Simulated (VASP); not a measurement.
Method: optB88-vdW, VASP's PBE PAW potentials (set 64) (plane waves; VASP).

Input for VASP

**POSCAR**
```
IrO2
1
    4.5298852612    -0.0000000000     0.0000000000
    0.0000000000     4.5298852612     0.0000000000
    0.0000000000     0.0000000000     3.2004363708
Ir O
2 4
Direct
  0.0000000000   0.0000000000   0.0000000000
  0.5000000000   0.5000000000   0.5000000000
  0.3086836216   0.3086836216   0.0000000000
  0.8086836216   0.1913163784   0.5000000000
  0.1913163784   0.8086836216   0.5000000000
  0.6913163784   0.6913163784   0.0000000000
```

INCAR:
```
SYSTEM = IrO2
PREC = Accurate; ENCUT = 520; LREAL = .FALSE.
LASPH = .TRUE.
EDIFF = 1E-6; NELM = 100; ALGO = Normal
LMAXMIX = 6
ISMEAR = 1; SIGMA = 0.1
GGA = BO; LUSE_VDW = .TRUE.; AGGAC = 0.0
PARAM1 = 0.1833333333; PARAM2 = 0.22
IBRION = 2; NSW = 60; ISIF = 3
EDIFFG = -0.02
LWAVE = .FALSE.; LCHARG = .FALSE.
```

**KPOINTS**
```
K-points
0
gamma
6 6 9
0 0 0
```

POTCAR, in this order: Ir O (PBE.64 set). Program: vasp_std.

Unless said otherwise, spin-orbit coupling is left out, though it shifts the bands of the heavy elements here.

### Question
Estimate the energy per atom (σ→0), band gap (on the k-mesh).

### Answer

The energy per atom (σ→0) is -5.148 eV/atom and the band gap (on the k-mesh) comes out as none (metal, semimetal or under 0.01 eV).

### OSZICAR
```
...
DAV:   8    -0.308962625925E+02    0.10685E+00   -0.71401E-01  3963   0.931E+00    0.122E+00
DAV:   9    -0.308925249145E+02    0.37377E-02   -0.30715E-02  3086   0.138E+00    0.551E-01
DAV:  10    -0.308902291436E+02    0.22958E-02   -0.78362E-03  3631   0.107E+00    0.132E-01
DAV:  11    -0.308901283638E+02    0.10078E-03   -0.12352E-03  3035   0.244E-01    0.433E-02
DAV:  12    -0.308901327493E+02   -0.43855E-05   -0.53770E-05  3404   0.998E-02    0.298E-02
DAV:  13    -0.308901314193E+02    0.13300E-05   -0.18253E-05  3060   0.336E-02    0.353E-03
DAV:  14    -0.308901313582E+02    0.61113E-07   -0.37189E-07  1745   0.512E-03
   1 F= -.30890131E+02 E0= -.30890493E+02  d E =-.308901E+02
```

The compound is IrO2 in the rutile structure. It was relaxed first. The start is the result of an earlier pass.
